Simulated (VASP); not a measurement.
# How U changes linear Cu chain, spacing 2.521 A, part 3 of 3

Aim: follow the moments and the gap of linear Cu chain, spacing 2.521 A as U grows.

VASP 6.6.1, plane waves and PAW; the level of theory is named at each step.

Still holding for the runs below: A U on the itinerant d states of such a compound is hard to justify; it moves the bands at the Fermi level.

So far. Step 8 (Series over U, start order fm, U 5): Energy at zero smearing: -1.15082 eV. Step 9 (Series over U, start order AFM, U 5): Energy at zero smearing: -1.15082 eV.

## (10) Series over U, start order fm, U 8 (continued)

Level of this step: LDA, DFT+U (Cu d 8 eV), spin-polarised from a ferromagnetic start; plane waves and PAW (Cu) (VASP).

From OUTCAR (step 10):

```text
  Total       -0.2312332     -0.2312332     -5.0115712      0.0000000     -0.0000000      0.0000000
  in kB       -0.5102645     -0.5102645    -11.0590839      0.0000000     -0.0000000      0.0000000
  external PRESSURE =      -4.0265376 kB  Pullay stress =       0.0000000 kB

 POSITION                                       TOTAL-FORCE (eV/Angst)
 -----------------------------------------------------------------------------------
      6.00000      6.00000      0.00000         0.000000     -0.000000      0.000000
      6.00000      6.00000      2.52100        -0.000000      0.000000     -0.000000
 -----------------------------------------------------------------------------------
    total drift:                                0.000000      0.000000      0.000000

  FREE ENERGIE OF THE ION-ELECTRON SYSTEM (eV)
  ---------------------------------------------------
  free  energy   TOTEN  =         0.1444323355 eV

  energy  without entropy=        0.1514846557  energy(sigma->0) =        0.14678311

 magnetization (x)
# of ion       s       p       d       tot
------------------------------------------
    1        0.000   0.000  -0.000   0.000
    2        0.000   0.000  -0.000   0.000
--------------------------------------------------
tot          0.000   0.000  -0.000   0.000

[... 2 parts as in an earlier step ...]

[... 1 further part left out ...]
[key lines of the parts left out:]
E-fermi :  -4.7904
```

Energy at zero smearing: 0.14678 eV.

## (11) Series over U, start order AFM, U 8

This step: LDA, DFT+U (Cu d 8 eV), spin-polarised from an antiferromagnetic start; plane waves and PAW (Cu) (VASP 6.6.1).

Input file INCAR:

```
SYSTEM = Cu
PREC = Normal
ENCUT = 360
EDIFF = 1E-06
NELM = 150
ISMEAR = 1
SIGMA = 0.1
LREAL = .FALSE.
ALGO = Normal
GGA = CA
NBANDS = 20
ISPIN = 2
MAGMOM = 0.6 -0.6
LDAU = .TRUE.
LDAUTYPE = 2
LDAUL = 2
LDAUU = 8
LDAUJ = 0
LDAUPRINT = 1
LASPH = .TRUE.
LMAXMIX = 4
LORBIT = 11
LWAVE = .FALSE.
LCHARG = .FALSE.
NCORE = 2
AMIX = 0.2
BMIX = 1E-04
AMIX_MAG = 0.8
BMIX_MAG = 1E-04
NEDOS = 1200
```

Input file POSCAR:

```
Cu
1.0
   12.0000000000      0.0000000000      0.0000000000
    0.0000000000     12.0000000000      0.0000000000
    0.0000000000      0.0000000000      5.0420000000
Cu
2
Direct
    0.5000000000      0.5000000000      0.0000000000
    0.5000000000      0.5000000000      0.5000000000
```

Input file KPOINTS:

```
Automatic mesh
0
Gamma
1 1 8
0 0 0
```

The projector-augmented-wave data sets are Cu (LDA family, release 64).

Command:

```sh
$ mpirun -np 2 vasp_std
```

What it wrote:

```text
[... set-up lines as in an earlier step ...]
 entering main loop
       N       E                     dE             d eps       ncg     rms          rms(c)
DAV:   1     0.143414691533E+03    0.14341E+03   -0.48090E+03   400   0.529E+02
DAV:   2     0.893190169456E+01   -0.13448E+03   -0.13155E+03   416   0.202E+02
DAV:   3     0.548810372195E+00   -0.83831E+01   -0.83560E+01   480   0.667E+01
DAV:   4     0.367255460313E+00   -0.18155E+00   -0.18144E+00   476   0.145E+01
[...]
DAV:  11     0.144432567927E+00   -0.36289E-04   -0.91560E-05   480   0.112E-01    0.245E-02
DAV:  12     0.144433251288E+00    0.68336E-06   -0.98599E-05   496   0.108E-01    0.361E-03
DAV:  13     0.144432819039E+00   -0.43225E-06   -0.11485E-06   308   0.131E-02
   1 F= 0.14443282E+00 E0= 0.14678350E+00  d E =-.705204E-02  mag=     0.0000
```

The job ended after 14 s (2 MPI ranks of AMD EPYC 7R13 (Zen 3), shared host; peak memory 0.33 GiB).

Parts of OUTCAR (step 11):

```text
  Total       -0.2126985     -0.2126985     -4.9927461      0.0000000      0.0000000      0.0000000
  in kB       -0.4693640     -0.4693640    -11.0175424      0.0000000      0.0000000      0.0000000
  external PRESSURE =      -3.9854235 kB  Pullay stress =       0.0000000 kB

 POSITION                                       TOTAL-FORCE (eV/Angst)
 -----------------------------------------------------------------------------------
      6.00000      6.00000      0.00000        -0.000000     -0.000000      0.000000
      6.00000      6.00000      2.52100         0.000000      0.000000      0.000000
 -----------------------------------------------------------------------------------
    total drift:                                0.000000      0.000000      0.000000

  FREE ENERGIE OF THE ION-ELECTRON SYSTEM (eV)
  ---------------------------------------------------
  free  energy   TOTEN  =         0.1444328190 eV

  energy  without entropy=        0.1514848585  energy(sigma->0) =        0.14678350

 magnetization (x)
# of ion       s       p       d       tot
------------------------------------------
    1        0.000  -0.000  -0.000   0.000
    2       -0.000   0.000   0.000  -0.000
--------------------------------------------------
tot          0.000   0.000   0.000   0.000

[... 2 parts as in an earlier step ...]

[... 1 further part left out ...]
[key lines of the parts left out:]
E-fermi :  -4.7896
```

Energy at zero smearing: 0.14678 eV.

## (12) Summary

This step: DFT+U series, LDA; plane waves and PAW (VASP 6.6.1).

Derived from the runs above.

Energies at different U are not comparable. U series, by row:

```csv
U (eV),J (eV),LDAUTYPE,start,energy (eV/atom),mean moment (μB),gap on the mesh (eV),pressure (GPa)
0,0,-,fm,-1.908,0.089,0,-0.403
0,0,-,afm,-1.907,0,0,-0.4276
3,0,2,fm,-1.068,0.001,0,-0.4057
3,0,2,afm,-1.068,0,0,-0.4043
4,0.9,1,fm,-1.042,0.001,0,-0.4054
4,0.9,1,afm,-1.042,0,0,-0.4054
5,0,2,fm,-0.5754,0,0,-0.4011
5,0,2,afm,-0.5754,0,0,-0.3988
8,0,2,fm,0.07339,0,0,-0.4027
8,0,2,afm,0.07339,0,0,-0.3985
```

## (13) Results

```json
{
  "U = 0 eV, J = 0 eV, fm start": "mean size of the moments 0.09 μB",
  "U = 0 eV, J = 0 eV, afm start": "mean size of the moments 0.00 μB",
  "U = 3 eV, J = 0 eV, fm start": "mean size of the moments 0.00 μB",
  "U = 3 eV, J = 0 eV, afm start": "mean size of the moments 0.00 μB",
  "U = 4 eV, J = 0.9 eV, fm start": "mean size of the moments 0.00 μB",
  "U = 4 eV, J = 0.9 eV, afm start": "mean size of the moments 0.00 μB",
  "U = 5 eV, J = 0 eV, fm start": "mean size of the moments 0.00 μB",
  "U = 5 eV, J = 0 eV, afm start": "mean size of the moments 0.00 μB",
  "U = 8 eV, J = 0 eV, fm start": "mean size of the moments 0.00 μB",
  "U = 8 eV, J = 0 eV, afm start": "mean size of the moments 0.00 μB"
}
```

In words: For the ferromagnetic start without J, from U = 0 to 8 eV the mean moment goes from 0.09 to 0.00 μB, the cell stays metallic. A jump between neighbouring rows can also mean that the runs ended in different spin or orbital states. U acts inside the PAW spheres, so the same number means something else in a code with other projectors.

[Lines on the potential files, build, host, timing and source positions are cut from VASP's logs without a mark.]

[Logs are printed without paths, hosts, clocks, repeated set-up lines and the standing remarks that a program may print on its own settings, such as how far it seeks lower states.]

[Hosts, paths, dates, database ids (printed as entryN), source tags and the programs' standing remarks are cut or masked in the printed files.]

[Runs that stopped without an error message from VASP are left out.]

[In band tables of VASP the shares of atoms and orbitals are scaled to a sum of 1 inside the atoms' spheres.]
